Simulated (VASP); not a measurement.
# LaCr (Pm-3m) in VASP: further runs

LaCr is run at these levels: PBEsol; tasks: single point, relaxation of cell and atoms.

Program: VASP 6.6.1. These are calculated values, not measurements. Logs are shortened: lines on timing, memory, paths and dates and some standing lists are left out, and cuts for length are marked.

### 1 The cell of the first run

The structure is cubic, space group Pm-3m (No. 221). Conventional cell: a = 3.654 Å, b = 3.654 Å, c = 3.654 Å, α = 90.00°, β = 90.00°, γ = 90.00°. La (site symmetry m-3m) has 8 Cr at 3.16 Å and 6 La at 3.65 Å within 4.2 Å. Within 4.2 Å of Cr (site symmetry m-3m) lie 8 La at 3.16 Å and 6 Cr at 3.65 Å.

### 2 Single point, PBEsol, collinear spin, ferromagnetic start

INCAR reads:

```
SYSTEM = LaCr
PREC = Accurate ; ENCUT = 520
EDIFF = 1E-6 ; ISMEAR = -1
SIGMA = 0.05 ; LREAL = .False.
LASPH = .True. ; NELM = 150
ALGO = Normal ; ISIF = 2
LWAVE = .False. ; LCHARG = .False.
ISPIN = 2 ; MAGMOM = 0 3
LORBIT = 11 ; LMAXMIX = 6
GGA = PS ; NBANDS = 22
```

KPOINTS reads:

```
Automatic mesh
0
Gamma
  8 8 8
  0 0 0
```

POSCAR reads:

```
LaCr
1.0
    3.6535191864      0.0000000000      0.0000000000
    0.0000000000      3.6535191864      0.0000000000
    0.0000000000      0.0000000000      3.6535191864
La Cr
1 1
Direct
    0.0000000000      0.0000000000      0.0000000000
    0.5000000000      0.5000000000      0.5000000000
```

Potentials or basis: VASP PAW PBE potentials, release 64 (La, Cr_pv).

The run is started by

```
$ cat potpaw_PBE.64/La/POTCAR potpaw_PBE.64/Cr_pv/POTCAR > POTCAR
$ mpirun -np 1 vasp_std > vasp.out
```

OUTCAR:

```text
SYSTEM = LaCr
   PREC = Accurate
   ENCUT = 520
   EDIFF = 1E-6
   ISMEAR = -1
   LREAL = .False.
   LASPH = .True.
   NELM = 150
   ISIF = 2
   ISPIN = 2
   LORBIT = 11
   GGA = PS

 ion  position               nearest neighbor table
   1  0.000  0.000  0.000-   2 3.16   2 3.16   2 3.16   2 3.16   2 3.16   2 3.16   2 3.16   2 3.16

   2  0.500  0.500  0.500-   1 3.16   1 3.16   1 3.16   1 3.16   1 3.16   1 3.16   1 3.16   1 3.16

  LATTYP: Found a simple cubic cell.
 ALAT       =     3.6535191864

  Lattice vectors:

 A1 = (   3.6535191864,   0.0000000000,   0.0000000000)
 A2 = (   0.0000000000,   3.6535191864,   0.0000000000)
 A3 = (   0.0000000000,   0.0000000000,   3.6535191864)

Analysis of symmetry for initial positions (statically):
=====================================================================
 Subroutine PRICEL returns:
 Original cell was already a primitive cell.

 Routine SETGRP: Setting up the symmetry group for a
 simple cubic supercell.

 Subroutine GETGRP returns: Found 48 space group operations
 (whereof 48 operations were pure point group operations)
 out of a pool of 48 trial point group operations.

The static configuration has the point symmetry O_h .

Analysis of symmetry for dynamics (positions and initial velocities):
=====================================================================
 Subroutine PRICEL returns:
 Original cell was already a primitive cell.

 Routine SETGRP: Setting up the symmetry group for a
 simple cubic supercell.

 Subroutine GETGRP returns: Found 48 space group operations
 (whereof 48 operations were pure point group operations)
 out of a pool of 48 trial point group operations.

The dynamic configuration has the point symmetry O_h .

Analysis of structural, dynamic, and magnetic symmetry:
=====================================================================
 Subroutine PRICEL returns:
 Original cell was already a primitive cell.

 Routine SETGRP: Setting up the symmetry group for a
 simple cubic supercell.

 Subroutine GETGRP returns: Found 48 space group operations
 (whereof 48 operations were pure point group operations)
 out of a pool of 48 trial point group operations.

The overall configuration has the point symmetry O_h .

 Subroutine INISYM returns: Found 48 space group operations
 (whereof 48 operations are pure point group operations),
 and found     1 'primitive' translations

----------------------------------------------------------------------------------------

                                     Primitive cell

  volume of cell :      48.7679

  direct lattice vectors                    reciprocal lattice vectors
     3.653519186  0.000000000  0.000000000     0.273708704  0.000000000  0.000000000
     0.000000000  3.653519186  0.000000000     0.000000000  0.273708704  0.000000000
     0.000000000  0.000000000  3.653519186     0.000000000  0.000000000  0.273708704

  length of vectors
     3.653519186  3.653519186  3.653519186     0.273708704  0.273708704  0.273708704

  position of ions in fractional coordinates (direct lattice)
     0.000000000  0.000000000  0.000000000
     0.500000000  0.500000000  0.500000000

  ion indices of the primitive-cell ions
   primitive index   ion index
                 1           1
                 2           2

----------------------------------------------------------------------------------------

 KPOINTS: Automatic mesh

Automatic generation of k-mesh.
 Grid dimensions read from file:
 generate k-points for:    8    8    8

 Generating k-lattice:

  Cartesian coordinates                     Fractional coordinates (reciprocal lattice)
     0.034213588  0.000000000  0.000000000     0.125000000  0.000000000  0.000000000
     0.000000000  0.034213588  0.000000000     0.000000000  0.125000000  0.000000000
     0.000000000  0.000000000  0.034213588     0.000000000  0.000000000  0.125000000

  Length of vectors
     0.034213588  0.034213588  0.034213588

  Shift w.r.t. Gamma in fractional coordinates (k-lattice)
     0.000000000  0.000000000  0.000000000

 Subroutine IBZKPT returns following result:
 ===========================================

 Found     35 irreducible k-points:

 Following reciprocal coordinates:
            Coordinates               Weight
  0.000000  0.000000  0.000000      1.000000
  0.125000  0.000000  0.000000      6.000000
  0.250000  0.000000  0.000000      6.000000
  0.375000  0.000000  0.000000      6.000000
  0.500000  0.000000  0.000000      3.000000
  0.125000  0.125000  0.000000     12.000000
[... 16 lines left out ...]
  0.375000  0.375000  0.125000     24.000000
  0.500000  0.375000  0.125000     24.000000
 [... further k-points ...]
   k-points           NKPTS =     35   k-points in BZ     NKDIM =     35   number of bands    NBANDS=     22
   number of dos      NEDOS =    301   number of ions     NIONS =      2
   total plane-waves  NPLWV =  21952
   dimension x,y,z NGX =    28 NGY =   28 NGZ =   28
   dimension x,y,z NGXF=    56 NGYF=   56 NGZF=   56
   ions per type =               1   1
   NGX,Y,Z   is equivalent  to a cutoff of  12.74, 12.74, 12.74 a.u.
   NGXF,Y,Z  is equivalent  to a cutoff of  25.48, 25.48, 25.48 a.u.
 SYSTEM =  LaCr
   PREC   = accura    normal or accurate (medium, high low for compatibility)
   ISTART =      0    job   : 0-new  1-cont  2-samecut
   ICHARG =      2    charge: 1-file 2-atom 10-const
   ISPIN  =      2    spin polarized calculation?
   LNONCOLLINEAR =      F non collinear calculations
   LSORBIT =      F    spin-orbit coupling
   LASPH  =      T    aspherical Exc in radial PAW
   ENCUT  =  520.0 eV  38.22 Ry    6.18 a.u.   6.79  6.79  6.79*2*pi/ulx,y,z
   NELM   =    150;   NELMIN=  2; NELMDL= -5     # of ELM steps
   EDIFF  = 0.1E-05   stopping-criterion for ELM
   LREAL  =      F    real-space projection
   EDIFFG = 0.1E-04   stopping-criterion for IOM
   NSW    =      0    number of steps for IOM
   IBRION =     -1    ionic relax: 0-MD 1-quasi-New 2-CG
   NFREE  =      0    steps in history (QN), initial steepest desc. (CG)
   ISIF   =      2    stress and relaxation
   ISYM   =      2    0-nonsym 1-usesym 2-fastsym
   POTIM  = 0.5000    time-step for ionic-motion
   TEBEG  =    0.0;   TEEND  =   0.0 temperature during run
   PSTRESS=    0.0 pullay stress
   NELECT =      23.0000    total number of electrons
   NUPDOWN=      -1.0000    fix difference up-down
   EMIN   =  10.00;   EMAX   =-10.00  energy-range for DOS
   EFERMI =   0.00;   METHOD = LEGACY
   ISMEAR =    -1;   SIGMA  =   0.05  broadening in eV -4-tet -1-fermi 0-gaus
   EFERMI_NEDOS =   21; number of points for ismear=-14 and -15
   IALGO  =     38    algorithm
   IMIX   =      4    mixing-type and parameters
     AMIX     =   0.40;   BMIX     =  1.00
     AMIX_MAG =   1.60;   BMIX_MAG =  1.00
  volume/ion in A,a.u.               =      24.38       164.55
  Fermi-wavevector in a.u.,A,eV,Ry     =   1.274303  2.408084 22.093796  1.623848
  Thomas-Fermi vector in A             =   2.407078
   LORBIT       =     11    0 simple, 1 ext, 2 COOP (PROOUT), +10 PAW based schemes
   GGA     = PS    functional components
   LHFCALC =     F    Hartree Fock is set to
   AEXX    =    0.0000 exact exchange contribution
   IVDW    =     0    specifies the selected vdW correction
   LEPSILON=     F    determine dielectric tensor
   LRPA    =     F    only Hartree local field effects (RPA)
 spin polarized calculation
  energy-cutoff  :      520.00
  volume of cell :       48.77
 maximum number of plane-waves:      1357
 NGX is ok and might be reduce to    28
   NGX = 13   NGY = 13   NGZ = 13

 number of electron      23.0000008 magnetization       3.4650991

 Free energy of the ion-electron system (eV)
  ---------------------------------------------------
  ext. energy  EPLUGINS =         0.00000000
  ---------------------------------------------------
  free energy    TOTEN  =       -14.32472234 eV

  energy without entropy =      -14.30895208  energy(sigma->0) =      -14.31683721

 E-fermi :   8.2944     XC(G=0): -10.7552

 val. band max:        8.2745113062   @ k =   0.5000   0.3750   0.1250
 cond. band min:       8.3049556675   @ k =   0.5000   0.2500   0.2500
 fundamental gap:      0.0304443614
 Fermi energy:         8.2944352425

 spin component 1

 k-point     1 :       0.0000    0.0000    0.0000
  band No.  band energies     occupation
      1     -35.4199      1.00000
      2     -35.4199      1.00000
      3     -35.4199      1.00000
      4     -23.9168      1.00000
      5      -7.2214      1.00000
      6      -7.2214      1.00000
[... 14 lines left out ...]
     21      10.8751      0.00000
     22      11.1689      0.00000
[... 552 lines left out ...]
  band No.  band energies     occupation
      1     -35.4286      1.00000
      2     -35.4270      1.00000
      3     -35.4197      1.00000
      4     -23.7314      1.00000
      5      -8.0913      1.00000
      6      -7.9342      1.00000
[... 14 lines left out ...]
     21      11.3461      0.00000
     22      11.3759      0.00000

 [... further k-points ...]

 spin component 2

 k-point     1 :       0.0000    0.0000    0.0000
  band No.  band energies     occupation
      1     -32.1616      1.00000
      2     -32.1616      1.00000
      3     -32.1616      1.00000
      4     -23.9507      1.00000
      5      -7.2613      1.00000
      6      -7.2613      1.00000
[... 14 lines left out ...]
     21      11.3570      0.00000
     22      11.3570      0.00000
[... 552 lines left out ...]
  band No.  band energies     occupation
      1     -32.1726      1.00000
      2     -32.1705      1.00000
      3     -32.1612      1.00000
      4     -23.7624      1.00000
      5      -8.1452      1.00000
      6      -7.9881      1.00000
[... 14 lines left out ...]
     21      11.4597      0.00000
     22      11.5890      0.00000

 [... further k-points ...]
[... 5 lines left out ...]
  --------------------------------------------------------------------------------------
  -------------------------------------------------------------------------------------
  Total        0.0166043      0.0166043      0.0166043     -0.0000000      0.0000000     -0.0000000
  in kB        0.5455028      0.5455028      0.5455028     -0.0000000      0.0000000     -0.0000000
  external PRESSURE =       0.5455028 kB  Pullay stress =       0.0000000 kB

 VOLUME and BASIS-vectors are now :
 -----------------------------------------------------------------------------
  energy-cutoff  :      520.00
  volume of cell :       48.77
      direct lattice vectors                 reciprocal lattice vectors
     3.653519186  0.000000000  0.000000000     0.273708704  0.000000000  0.000000000
     0.000000000  3.653519186  0.000000000     0.000000000  0.273708704  0.000000000
     0.000000000  0.000000000  3.653519186     0.000000000  0.000000000  0.273708704

 POSITION                                       TOTAL-FORCE (eV/Angst)
 -----------------------------------------------------------------------------------
      0.00000      0.00000      0.00000         0.000000      0.000000      0.000000
      1.82676      1.82676      1.82676         0.000000      0.000000      0.000000
 -----------------------------------------------------------------------------------
    total drift:                                0.000000      0.000000      0.000000

  FREE ENERGIE OF THE ION-ELECTRON SYSTEM (eV)
  ---------------------------------------------------
  free  energy   TOTEN  =       -14.3247223374 eV

  energy  without entropy=      -14.3089520831  energy(sigma->0) =      -14.31683721

 total charge

# of ion       s       p       d       f       tot
--------------------------------------------------
    1        2.093   5.549   0.916   0.136   8.694
    2        0.376   6.130   4.092   0.000  10.598
--------------------------------------------------
tot          2.469  11.679   5.008   0.136  19.292

 magnetization (x)

# of ion       s       p       d       f       tot
--------------------------------------------------
    1       -0.009   0.031  -0.125   0.023  -0.079
    2        0.050   0.004   3.270   0.000   3.324
--------------------------------------------------
tot          0.041   0.035   3.145   0.023   3.245
```

Run time: 2.4 min. Hardware: 1 thread of Intel Xeon 8259CL, shared host; peak memory 0.23 GiB.

What came out:

| Property | Result |
| --- | --- |
| Free energy | -14.3247 eV |
| Pressure | 0.1 GPa |
| Net moment | 3.47 μB per cell |
| Site moments | La -0.08; Cr +3.32 μB |
| Valence electrons inside the program's atomic spheres | La 8.69; Cr 10.60 |

Levels at points of the mesh, in eV from the Fermi level:
Spin up:
```tsv
k point	band 9	band 10	band 11	band 12	band 13	band 14	band 15	band 16	band 17	band 18
(0.00, 0.00, 0.00)	-2.70	-2.70	-1.14	-1.14	-1.14	1.62	1.62	2.55	2.55	2.55
(0.50, 0.00, 0.00)	-1.82	-1.70	-1.16	-1.16	-1.04	0.06	0.33	1.83	1.83	2.66
(0.50, 0.50, 0.00)	-2.37	-1.80	-1.80	-0.37	-0.12	1.49	1.49	2.19	2.49	2.60
(0.50, 0.50, 0.50)	-1.64	-1.64	-1.20	-1.20	-1.20	-0.34	-0.34	1.05	2.66	2.66
```
Spin down:
| k point | band 7 | band 8 | band 9 | band 10 | band 11 | band 12 | band 13 | band 14 |
| --- | --- | --- | --- | --- | --- | --- | --- | --- |
| (0.00, 0.00, 0.00) | -15.56 | -4.24 | -1.81 | -1.81 | 1.64 | 1.64 | 1.64 | 2.55 |
| (0.50, 0.00, 0.00) | -15.47 | -1.76 | -0.54 | 0.03 | 0.08 | 1.46 | 1.46 | 1.65 |
| (0.50, 0.50, 0.00) | -15.36 | -2.88 | -1.03 | 0.33 | 0.33 | 1.75 | 1.75 | 2.37 |
| (0.50, 0.50, 0.50) | -16.31 | -1.34 | -1.34 | -1.34 | 1.56 | 1.56 | 1.56 | 1.67 |

Caveat: the PAW data sets were made with another functional, which shifts forces and pressure a little; spin-orbit coupling is left out, which moves the levels of the heavy elements.

### 3 Relaxation of cell and atoms, PBEsol, collinear spin, ferromagnetic start

This run uses another cell than the first one, of 21.09 Å³/atom.

INCAR reads:

```
PREC = Accurate
ENCUT = 600
EDIFF = 1E-6
ISMEAR = -1
SIGMA = 0.05
LREAL = F
LASPH = T
NELM = 150
ALGO = Normal
ISIF = 3
LWAVE = F
LCHARG = F
ISPIN = 2
MAGMOM = 0 3
LORBIT = 11
LMAXMIX = 6
GGA = PS
IBRION = 2
NSW = 90
EDIFFG = -0.015
```

KPOINTS reads:

```
Automatic mesh
0
Gamma
  8 8 8
```

POSCAR reads:

```
LaCr
1.0
    3.4810000000      0.0000000000      0.0000000000
    0.0000000000      3.4810000000      0.0000000000
    0.0000000000      0.0000000000      3.4810000000
La Cr
1 1
Direct
    0.0000000000      0.0000000000      0.0000000000
    0.5000000000      0.5000000000      0.5000000000
```

Potentials or basis: VASP PAW PBE potentials, release 64 (La, Cr_pv).

The run is started by

```
$ cat potpaw_PBE.64/La/POTCAR potpaw_PBE.64/Cr_pv/POTCAR > POTCAR
$ mpirun -np 1 vasp_std > vasp.out
```

It took 6.2 min on 1 thread of Intel Xeon 8259CL, shared host; peak memory 0.23 GiB.

It converged, with:

* Free energy: -14.3238 eV
* Relaxed volume: 24.44 Å³/atom
* Relaxed cell: a = 3.656 Å, b = 3.656 Å, c = 3.656 Å, α = 90.00°, β = 90.00°, γ = 90.00°
* Space group after relaxing (to 0.1 Å): Pm-3m (No. 221)
* Energy gained by relaxing: 55.9 meV/atom
* Ionic steps: 3
* Pressure after relaxing: 0.0 GPa
* Net moment: 3.47 μB per cell
* Site moments: La -0.08; Cr +3.33 μB
* Valence electrons inside the program's atomic spheres: La 8.69; Cr 10.60

Step by step:
```tsv
step	energy change (eV)	largest force (eV/Å)	pressure (GPa)	volume (Å³)
1	0.0000	0.0000	6.22	42.18
2	-0.1067	0.0000	1.20	47.38
3	-0.1119	0.0000	0.00	48.89
```

Final structure:
```cif
data_structure
_symmetry_space_group_name_H-M 'P 1'
_symmetry_Int_Tables_number 1
_cell_length_a 3.6564
_cell_length_b 3.6564
_cell_length_c 3.6564
_cell_angle_alpha 90.000
_cell_angle_beta 90.000
_cell_angle_gamma 90.000
_cell_volume 48.89
loop_
_atom_site_label
_atom_site_type_symbol
_atom_site_fract_x
_atom_site_fract_y
_atom_site_fract_z
_atom_site_occupancy
La1 La 0.00000 0.00000 0.00000 1
Cr1 Cr 0.50000 0.50000 0.50000 1
```

Levels at points of the mesh, in eV from the Fermi level:
Spin up:
```tsv
k point	band 10	band 11	band 12	band 13	band 14	band 15	band 16	band 17
(0.00, 0.00, 0.00)	-2.69	-1.15	-1.15	-1.15	1.62	1.62	2.54	2.54
(0.50, 0.00, 0.00)	-1.70	-1.16	-1.16	-1.04	0.06	0.33	1.83	1.83
(0.50, 0.50, 0.00)	-1.80	-1.80	-0.37	-0.12	1.49	1.49	2.19	2.59
(0.50, 0.50, 0.50)	-1.63	-1.20	-1.20	-1.20	-0.34	-0.34	1.04	2.65
```
Spin down:
| k point | band 8 | band 9 | band 10 | band 11 | band 12 | band 13 |
| --- | --- | --- | --- | --- | --- | --- |
| (0.00, 0.00, 0.00) | -4.24 | -1.80 | -1.80 | 1.65 | 1.65 | 1.65 |
| (0.50, 0.00, 0.00) | -1.76 | -0.55 | 0.03 | 0.08 | 1.46 | 1.46 |
| (0.50, 0.50, 0.00) | -2.87 | -1.03 | 0.34 | 0.34 | 1.74 | 1.74 |
| (0.50, 0.50, 0.50) | -1.33 | -1.33 | -1.33 | 1.56 | 1.56 | 1.56 |

Caveat: the volume moved by over 15 % at a fixed basis, so the end points are rough; the PAW data sets were made with another functional, which shifts forces and pressure a little; spin-orbit coupling is left out, which moves the levels of the heavy elements.
